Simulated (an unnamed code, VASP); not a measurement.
# TiTeS: VASP beside the unnamed code

Wanted: the spread between two codes on one cell, functional and k mesh. The cell is taken from a series of runs on this material, whose earlier steps may have relaxed, scaled, displaced or heated it; both programs get it as it stands.

Main program and level: unnamed code; plane waves, with VASP 6.6.1 beside it; PBEsol.

### 1. Starting point

The cell holds 3 atoms: 1 Ti, 1 S and 1 Te. Cell: a = 3.521 Å, b = 3.521 Å, c = 30.000 Å, α = 90.0°, β = 90.0°, γ = 120.0°. It derives from TiTeS. Vacuum lies along c.

### 2. VASP: zone-centre phonons, PBEsol

Second derivatives magnify differences that forces hide, and they need a tight electronic threshold.

Lines of VASP's logs that name or quote its potential files are left out.

Contents of INCAR:

```
SYSTEM = TiTeS
PREC = Accurate
ENCUT = 500
EDIFF = 1E-08
NELM = 120
ISMEAR = 1
SIGMA = 0.2
LREAL = .FALSE.
ALGO = Normal
GGA = PS
NBANDS = 18
LASPH = .TRUE.
LORBIT = 11
LWAVE = .FALSE.
LCHARG = .FALSE.
ISIF = 2
IBRION = 8
GGA_COMPAT = .FALSE.
NELMDL = -8
KPAR = 2
```

Contents of POSCAR:

```
TiTeS
1.0
    3.5213670935      0.0000000000      0.0000000000
   -1.7606835467      3.0495933590      0.0000000000
    0.0000000000      0.0000000000     30.0000000000
Ti S Te
1 1 1
Direct
    0.0000000000      0.0000000000      0.3395625317
    0.3333333333      0.6666666667      0.3805884289
    0.6666666667      0.3333333333      0.2765157061
```

Contents of KPOINTS:

```
Automatic mesh
0
Gamma
18 18 1
0 0 0
```

Potentials, in the order of the species: Ti_sv, S and Te (PBE family, release 64).

On the command line:

```
> mpirun -np 2 vasp_std
```

Numbers of over 12 decimals in the logs are rounded to 6 here.

Log:

```text
[banner, memory and clock lines left out]
running    2 mpi-ranks, on    1 nodes
 distrk:  each k-point on    1 cores,    2 groups
 distr:  one band on    1 cores,    1 groups

 POSCAR found type information on POSCAR TiS Te
 POSCAR found :  3 types and       3 ions
|                                                                             |
|               ----> ADVICE to this user running VASP <----                  |
|                                                                             |
|     You enforced a specific xc type in the INCAR file but a different       |
|     [... a line on the potential file left out ...]
|     I HOPE YOU KNOW WHAT YOU ARE DOING!                                     |
|                                                                             |

 LDA part: xc-table for (Slater+PW92), standard interpolation
 POSCAR, INCAR and KPOINTS ok, starting setup
 FFT: planning ... GRIDC
 FFT: planning ... GRID_SOFT
 FFT: planning ... GRID
 WAVECAR not read
 entering main loop
       N       E                     dE             d eps       ncg     rms          rms(c)
DAV:   1     0.164352753868E+03    0.16435E+03   -0.10218E+04  1628   0.959E+02
DAV:   2     0.206965123429E+01   -0.16228E+03   -0.15896E+03  1774   0.235E+02
DAV:   3    -0.208088182333E+02   -0.22878E+02   -0.22717E+02  2336   0.808E+01
DAV:   4    -0.219585905609E+02   -0.11498E+01   -0.11450E+01  1844   0.181E+01
DAV:   5    -0.220637617346E+02   -0.10517E+00   -0.10513E+00  2104   0.442E+00
DAV:   6    -0.220647479605E+02   -0.98623E-03   -0.98617E-03  1888   0.552E-01
DAV:   7    -0.220647888139E+02   -0.40853E-04   -0.40852E-04  2136   0.926E-02
DAV:   8    -0.220647891134E+02   -0.29950E-06   -0.29944E-06  1856   0.938E-03    0.139E+01
DAV:   9    -0.208309498104E+02    0.12338E+01   -0.32504E+01  1748   0.423E+01    0.113E+01
DAV:  10    -0.198033952320E+02    0.10276E+01   -0.23641E+01  1864   0.337E+01    0.627E+00
DAV:  11    -0.193363630484E+02    0.46703E+00   -0.24016E+00  1542   0.115E+01    0.205E+00
DAV:  12    -0.193555886211E+02   -0.19226E-01   -0.36358E-01  1930   0.400E+00    0.157E+00
DAV:  13    -0.193284324249E+02    0.27156E-01   -0.18025E-01  1686   0.329E+00    0.656E-01
DAV:  14    -0.193281927813E+02    0.23964E-03   -0.11216E-02  1520   0.892E-01    0.354E-01
[...]
DAV:  27    -0.193280532175E+02   -0.41567E-05   -0.74815E-08  1448   0.817E-04    0.428E-04
DAV:  28    -0.193280556562E+02   -0.24388E-05   -0.50973E-08  1542   0.912E-04    0.359E-04
DAV:  29    -0.193280567743E+02   -0.11181E-05   -0.15197E-08  1430   0.432E-04    0.344E-04
DAV:  30    -0.193280572346E+02   -0.46029E-06   -0.72240E-09  1314   0.438E-04    0.121E-04
DAV:  31    -0.193280573668E+02   -0.13217E-06   -0.70094E-10  1200   0.168E-04    0.125E-04
DAV:  32    -0.193280574061E+02   -0.39353E-07    0.51351E-11  1028   0.943E-05    0.160E-05
DAV:  33    -0.193280574299E+02   -0.23751E-07    0.17059E-10   972   0.671E-05    0.158E-05
DAV:  34    -0.193280574363E+02   -0.64229E-08    0.27927E-10   866   0.409E-05
   1 F= -.19328057E+02 E0= -.19328625E+02  d E =0.170316E-02
 Linear response reoptimize wavefunctions to high precision
DAV:   1    -0.193280574377E+02   -0.14561E-08    0.31066E-10  1048   0.165E-05
DAV:   2    -0.193280574378E+02   -0.32742E-10    0.31261E-10   812   0.578E-06
 Linear response DOF=           6
 Linear response progress:
  Degree of freedom:   1/  6
       N       E                     dE             d eps       ncg     rms          rms(c)
RMM:   1    -0.719068109524E+00   -0.71907E+00    0.11939E+01  5904   0.135E+02
RMM:   2    -0.681884993510E+00    0.37183E-01   -0.40804E-01 10413   0.516E+00    0.221E-01
RMM:   3    -0.679182148839E+00    0.27028E-02   -0.25361E-02 11911   0.113E+00    0.111E-01
[...]
RMM:  27    -0.681314474462E+00   -0.20743E-07   -0.48820E-07 10828   0.162E-04    0.237E-05
 first order change of Fermi-energy  -0.74929E-03
 force on displaced ion       1 direction 1 :  -5.878   0.002  -0.001
 Linear response progress:
  Degree of freedom:   2/  6
       N       E                     dE             d eps       ncg     rms          rms(c)
RMM:   1    -0.807741710300E+00   -0.80774E+00    0.18758E+01  1332   0.140E+02
RMM:   2    -0.763185134609E+00    0.44557E-01   -0.35484E-01  2277   0.469E+00    0.244E-01
RMM:   3    -0.761250049722E+00    0.19351E-02   -0.29399E-02  2530   0.112E+00    0.160E-01
RMM:   4    -0.762284306754E+00   -0.10343E-02   -0.18056E-02  2690   0.597E-01    0.131E-01
RMM:   5    -0.762409100393E+00   -0.12479E-03   -0.15904E-03  2750   0.275E-01    0.502E-02
RMM:   6    -0.763041771891E+00   -0.63267E-03   -0.65061E-04  3223   0.125E-01    0.153E-02
RMM:   7    -0.763256592245E+00   -0.21482E-03   -0.98128E-05  3295   0.468E-02    0.773E-03
RMM:   8    -0.763386329095E+00   -0.12974E-03   -0.26154E-05  3159   0.245E-02    0.369E-03
RMM:   9    -0.763380631129E+00    0.56980E-05   -0.60368E-06  3438   0.109E-02    0.141E-03
RMM:  10    -0.763404257920E+00   -0.23627E-04   -0.16512E-06  3316   0.591E-03    0.365E-04
RMM:  11    -0.763410097115E+00   -0.58392E-05    0.24851E-07  3446   0.290E-03    0.179E-04
RMM:  12    -0.763411303360E+00   -0.12062E-05    0.54506E-07  3428   0.159E-03    0.111E-04
[...]
RMM:  13    -0.101856095322E+00    0.29167E-07   -0.78335E-07 15681   0.260E-04    0.108E-05
RMM:  14    -0.101856130109E+00   -0.34786E-07   -0.50877E-07 16061   0.145E-04    0.784E-06
RMM:  15    -0.101856175564E+00   -0.45456E-07   -0.16408E-07 15679   0.835E-05    0.263E-06
RMM:  16    -0.101856194772E+00   -0.19208E-07   -0.94929E-08 16047   0.471E-05    0.177E-06
RMM:  17    -0.101856195206E+00   -0.43402E-09   -0.48942E-08 15361   0.269E-05    0.195E-06
 first order change of Fermi-energy   0.27133E-03
 force on displaced ion       2 direction 1 :  -5.540  -0.000   0.001
 Linear response progress:
  Degree of freedom:   4/  6
       N       E                     dE             d eps       ncg     rms          rms(c)
RMM:   1    -0.161796361554E+00   -0.16180E+00   -0.13974E-01  3286   0.197E+00
RMM:   2    -0.144971139932E+00    0.16825E-01   -0.12228E-02  2685   0.572E-01    0.193E-01
RMM:   3    -0.145362589375E+00   -0.39145E-03   -0.22250E-03  2390   0.352E-01    0.179E-01
RMM:   4    -0.145076646024E+00    0.28594E-03   -0.66041E-04  2477   0.238E-01    0.717E-02
RMM:   5    -0.145229063348E+00   -0.15242E-03   -0.25300E-04  2726   0.962E-02    0.358E-02
RMM:   6    -0.145252199079E+00   -0.23136E-04   -0.91678E-05  2929   0.567E-02    0.165E-02
RMM:   7    -0.145215543223E+00    0.36656E-04   -0.23589E-05  3186   0.282E-02    0.672E-03
RMM:   8    -0.145207509733E+00    0.80335E-05   -0.74625E-06  3264   0.139E-02    0.238E-03
RMM:   9    -0.145213155875E+00   -0.56461E-05    0.19445E-06  3363   0.626E-03    0.135E-03
RMM:  10    -0.145213815980E+00   -0.66010E-06    0.67483E-06  3336   0.331E-03    0.384E-04
RMM:  11    -0.145211916100E+00    0.18999E-05    0.50488E-06  3293   0.168E-03    0.144E-04
RMM:  12    -0.145210585178E+00    0.13309E-05   -0.97574E-07  3266   0.944E-04    0.145E-04
RMM:  13    -0.145210127956E+00    0.45722E-06    0.44741E-07  3016   0.643E-04    0.164E-04
RMM:  14    -0.145209525292E+00    0.60266E-06    0.86111E-07  2958   0.507E-04    0.894E-05
RMM:  15    -0.145209535705E+00   -0.10414E-07    0.69072E-07  3308   0.242E-04    0.279E-05
RMM:  16    -0.145209375310E+00    0.16040E-06    0.49958E-07  3264   0.152E-04    0.188E-05
RMM:  17    -0.145209355815E+00    0.19495E-07    0.16546E-07  3236   0.903E-05    0.984E-06
RMM:  18    -0.145209355584E+00    0.23082E-09    0.18199E-07  3140   0.624E-05    0.155E-05
RMM:  19    -0.145209368401E+00   -0.12817E-07    0.10651E-07  3028   0.484E-05    0.490E-06
RMM:  20    -0.145209370872E+00   -0.24711E-08    0.10534E-07  3246   0.259E-05    0.238E-06
RMM:  21    -0.145209368530E+00    0.23421E-08    0.84686E-08  3323   0.133E-05    0.895E-07
 first order change of Fermi-energy  -0.13737E+01
 force on displaced ion       2 direction 3 :   0.000  -0.000  -8.415
 Linear response progress:
  Degree of freedom:   5/  6
       N       E                     dE             d eps       ncg     rms          rms(c)
RMM:   1    -0.396885094843E-01   -0.39689E-01   -0.99075E-03 14071   0.907E-01
RMM:   2    -0.376300866262E-01    0.20584E-02   -0.34830E-03 12135   0.293E-01    0.673E-02
RMM:   3    -0.377776599059E-01   -0.14757E-03   -0.75951E-04 13710   0.107E-01    0.386E-02
RMM:   4    -0.378278829748E-01   -0.50223E-04   -0.12324E-04 14546   0.407E-02    0.269E-02
RMM:   5    -0.379139349452E-01   -0.86052E-04   -0.28038E-05 12894   0.269E-02    0.297E-03
RMM:   6    -0.379084653090E-01    0.54696E-05   -0.10454E-05 14377   0.121E-02    0.185E-03
RMM:   7    -0.379063961164E-01    0.20692E-05   -0.20507E-06 14019   0.615E-03    0.150E-03
RMM:   8    -0.379051742415E-01    0.12219E-05   -0.35838E-07 14063   0.326E-03    0.461E-04
RMM:   9    -0.379048720446E-01    0.30220E-06   -0.12299E-06 15677   0.158E-03    0.196E-04
RMM:  10    -0.379048829573E-01   -0.10913E-07    0.63195E-07 15810   0.722E-04    0.811E-05
RMM:  11    -0.379049646741E-01   -0.81717E-07    0.64202E-08 15735   0.384E-04    0.281E-05
RMM:  12    -0.379049777869E-01   -0.13113E-07    0.37246E-07 15826   0.205E-04    0.127E-05
RMM:  13    -0.379050020783E-01   -0.24291E-07    0.20369E-08 15849   0.114E-04    0.383E-06
RMM:  14    -0.379050017251E-01    0.35320E-09    0.11000E-07 15866   0.624E-05    0.148E-06
RMM:  15    -0.379050045945E-01   -0.28694E-08   -0.77289E-09 15795   0.349E-05    0.119E-06
 first order change of Fermi-energy   0.32505E-03
 force on displaced ion       3 direction 1 :  -2.671   0.001  -0.001
 Linear response progress:
  Degree of freedom:   6/  6
       N       E                     dE             d eps       ncg     rms          rms(c)
RMM:   1    -0.887993932921E-01   -0.88799E-01    0.20969E-02  3116   0.120E+00
RMM:   2    -0.864044634137E-01    0.23949E-02   -0.49223E-03  2760   0.345E-01    0.118E-01
RMM:   3    -0.865283620315E-01   -0.12390E-03   -0.96976E-04  2679   0.187E-01    0.966E-02
RMM:   4    -0.865253647261E-01    0.29973E-05   -0.34554E-04  2762   0.133E-01    0.635E-02
RMM:   5    -0.865328519007E-01   -0.74872E-05   -0.10427E-04  2714   0.687E-02    0.498E-02
RMM:   6    -0.865820024139E-01   -0.49151E-04   -0.54392E-05  2705   0.580E-02    0.120E-02
RMM:   7    -0.865829445656E-01   -0.94215E-06   -0.27771E-05  3228   0.283E-02    0.794E-03
RMM:   8    -0.865857587939E-01   -0.28142E-05   -0.93448E-06  3315   0.139E-02    0.282E-03
RMM:   9    -0.865853940648E-01    0.36473E-06   -0.80816E-06  3341   0.609E-03    0.291E-03
RMM:  10    -0.865853900998E-01    0.39650E-08   -0.14973E-06  3456   0.284E-03    0.343E-03
RMM:  11    -0.865857228997E-01   -0.33280E-06   -0.24873E-06  3307   0.154E-03    0.356E-03
RMM:  12    -0.865869388483E-01   -0.12159E-05   -0.11572E-06  3004   0.117E-03    0.285E-03
RMM:  13    -0.865881230523E-01   -0.11842E-05   -0.13389E-06  2957   0.111E-03    0.188E-03
RMM:  14    -0.865888747496E-01   -0.75170E-06   -0.73027E-07  2882   0.829E-04    0.110E-03
RMM:  15    -0.865896467346E-01   -0.77198E-06   -0.67078E-08  2834   0.710E-04    0.431E-04
RMM:  16    -0.865904669401E-01   -0.82021E-06   -0.10684E-07  2944   0.701E-04    0.256E-04
RMM:  17    -0.865905916664E-01   -0.12473E-06   -0.39344E-07  2970   0.205E-04    0.301E-04
RMM:  18    -0.865905880996E-01    0.35667E-08   -0.26976E-07  2774   0.222E-04    0.924E-05
RMM:  19    -0.865905982210E-01   -0.10121E-07   -0.10601E-07  2958   0.105E-04    0.285E-05
RMM:  20    -0.865906044174E-01   -0.61964E-08   -0.89667E-08  3031   0.598E-05    0.126E-05
 first order change of Fermi-energy  -0.76752E+00
 force on displaced ion       3 direction 3 :   0.000  -0.000  -8.786
 Linear response finished
```

Hardware: 2 MPI ranks of AMD EPYC 9R45 (Zen 5), shared host.

OUTCAR, selected parts (step 2):

```text
ion  position               nearest neighbor table
   1  0.000  0.000  0.340-   2 2.38   2 2.38   2 2.38   3 2.78   3 2.78   3 2.78
   2  0.333  0.667  0.381-   1 2.38   1 2.38   1 2.38
   3  0.667  0.333  0.277-   1 2.78   1 2.78   1 2.78

  LATTYP: Found a hexagonal cell.
 ALAT       =     3.5213670935
 C/A-ratio  =     8.5194185109

 Subroutine GETGRP returns: Found  6 space group operations
 (whereof  6 operations were pure point group operations)

The static configuration has the point symmetry C_3v.

 Found     37 irreducible k-points:

   k-points           NKPTS =     37   k-points in BZ     NKDIM =     37   number of bands    NBANDS=     18

   dimension x,y,z NGX =    28 NGY =   28 NGZ =  224
   dimension x,y,z NGXF=    56 NGYF=   56 NGZF=  448

   ENCUT  =  500.0 eV  36.75 Ry    6.06 a.u.   6.42  6.42 54.70*2*pi/ulx,y,z

   NELECT =      24.0000    total number of electrons

 k-points in reciprocal lattice and weights: Automatic mesh
   0.00000000  0.00000000  0.00000000       0.003
   0.05555556 -0.00000000  0.00000000       0.019
   0.11111111 -0.00000000  0.00000000       0.019
   0.16666667  0.00000000  0.00000000       0.019
   0.22222222 -0.00000000  0.00000000       0.019
   0.27777778 -0.00000000  0.00000000       0.019
   0.33333333  0.00000000  0.00000000       0.019
   0.38888889 -0.00000000  0.00000000       0.019
   0.44444444 -0.00000000  0.00000000       0.019
[...]
0.33333333  0.27777778  0.00000000       0.037
   0.33333333  0.33333333  0.00000000       0.006

 average (electrostatic) potential at core
       1 -83.8902       2 -94.1661       3 -96.5390

  Total        0.0156773      0.0156773      0.0486618      0.0000000      0.0000000      0.0000000
  in kB        0.0779665      0.0779665      0.2420048      0.0000000      0.0000000      0.0000000
  external PRESSURE =       0.1326459 kB  Pullay stress =       0.0000000 kB

  energy-cutoff  :      500.00
  volume of cell :      322.16
      direct lattice vectors                 reciprocal lattice vectors
     3.521367093  0.000000000  0.000000000     0.283980617  0.163956286  0.000000000
    -1.760683547  3.049593359  0.000000000     0.000000000  0.327912571  0.000000000
     0.000000000  0.000000000 30.000000000     0.000000000  0.000000000  0.033333333

 POSITION                                       TOTAL-FORCE (eV/Angst)
 -----------------------------------------------------------------------------------
      0.00000      0.00000     10.18688        -0.000000      0.000000      0.003052
     -0.00000      2.03306     11.41765        -0.000000     -0.000000      0.019947
      1.76068      1.01653      8.29547         0.000000     -0.000000     -0.022999
 -----------------------------------------------------------------------------------
    total drift:                                0.000000      0.000000     -0.000033

 Eigenvectors and eigenvalues of the dynamical matrix
 ----------------------------------------------------

   1 f  =   11.039303 THz    69.361987 2PiTHz  368.231516 cm-1    45.654869 meV
             X         Y         Z           dx          dy          dz
      0.000000  0.000000 10.186876     0.000000   -0.000000    0.769355
     -0.000000  2.033062 11.417653     0.000000   -0.000000   -0.617986
      1.760684  1.016531  8.295471    -0.000000    0.000000   -0.161821

   2 f  =    8.003263 THz    50.285986 2PiTHz  266.960128 cm-1    33.098823 meV
             X         Y         Z           dx          dy          dz
      0.000000  0.000000 10.186876    -0.521420   -0.342915    0.000000
     -0.000000  2.033062 11.417653     0.652781    0.429305   -0.000000
      1.760684  1.016531  8.295471    -0.008565   -0.005633    0.000000

   3 f  =    8.003263 THz    50.285986 2PiTHz  266.960128 cm-1    33.098823 meV
             X         Y         Z           dx          dy          dz
      0.000000  0.000000 10.186876     0.342915   -0.521420   -0.000000
     -0.000000  2.033062 11.417653    -0.429305    0.652781   -0.000000
      1.760684  1.016531  8.295471     0.005633   -0.008565    0.000000

   4 f  =    6.160643 THz    38.708464 2PiTHz  205.496944 cm-1    25.478362 meV
             X         Y         Z           dx          dy          dz
      0.000000  0.000000 10.186876     0.000000   -0.000000   -0.420838
     -0.000000  2.033062 11.417653     0.000000   -0.000000   -0.680877
      1.760684  1.016531  8.295471    -0.000000   -0.000000    0.599418

   5 f  =    3.645849 THz    22.907545 2PiTHz  121.612435 cm-1    15.078013 meV
             X         Y         Z           dx          dy          dz
      0.000000  0.000000 10.186876     0.515496    0.339020   -0.000000
     -0.000000  2.033062 11.417653     0.404965    0.266328   -0.000000
      1.760684  1.016531  8.295471    -0.518017   -0.340677   -0.000000

   6 f  =    3.645849 THz    22.907545 2PiTHz  121.612435 cm-1    15.078013 meV
             X         Y         Z           dx          dy          dz
      0.000000  0.000000 10.186876     0.339020   -0.515496    0.000000
     -0.000000  2.033062 11.417653     0.266328   -0.404965    0.000000
      1.760684  1.016531  8.295471    -0.340677    0.518017    0.000000

   7 f/i=    0.003275 THz     0.020578 2PiTHz    0.109245 cm-1     0.013545 meV
             X         Y         Z           dx          dy          dz
      0.000000  0.000000 10.186876     0.000000    0.000000    0.480613
     -0.000000  2.033062 11.417653     0.000000    0.000000    0.393065
      1.760684  1.016531  8.295471     0.000000    0.000000    0.783908

   8 f/i=    0.006079 THz     0.038194 2PiTHz    0.202764 cm-1     0.025140 meV
             X         Y         Z           dx          dy          dz
      0.000000  0.000000 10.186876     0.114019    0.465682   -0.000000
     -0.000000  2.033062 11.417653     0.093523    0.381970   -0.000000
      1.760684  1.016531  8.295471     0.186576    0.762025   -0.000000

   9 f/i=    0.006079 THz     0.038194 2PiTHz    0.202764 cm-1     0.025140 meV
             X         Y         Z           dx          dy          dz
      0.000000  0.000000 10.186876    -0.465682    0.114019   -0.000000
     -0.000000  2.033062 11.417653    -0.381970    0.093523   -0.000000
      1.760684  1.016531  8.295471    -0.762025    0.186576   -0.000000

 ELASTIC MODULI CONTR FROM IONIC RELAXATION (kBar)
 Direction    XX          YY          ZZ          XY          YZ          ZX
 --------------------------------------------------------------------------------
 XX         -99.4353    -60.0914   -124.6257     -0.0000     42.8524      0.0000
 YY         -60.0914    -99.4353   -124.6257     -0.0000    -42.8524     -0.0000
 ZZ        -124.6257   -124.6257   -238.6427     -0.0000     -0.0000     -0.0000
 XY          -0.0000     -0.0000     -0.0000    -19.6720     -0.0000     39.2335
 YZ          42.8524    -42.8524     -0.0000     -0.0000   -119.3159     -0.0000
 ZX           0.0000     -0.0000     -0.0000     39.2335     -0.0000    -91.2672
 --------------------------------------------------------------------------------
```

[end of part 1 of 2]

[Lines on the potential files, build, host, timing and source positions are cut from VASP's logs without a mark.]

[Logs are printed without paths, hosts, clocks, repeated set-up lines and the standing remarks that a program may print on its own settings, such as how far it seeks lower states.]

[Hosts, paths, dates, database ids (printed as entryN), source tags and the programs' standing remarks are cut or masked in the printed files.]

[VASP runs that did not converge can be left out without a line of their own.]
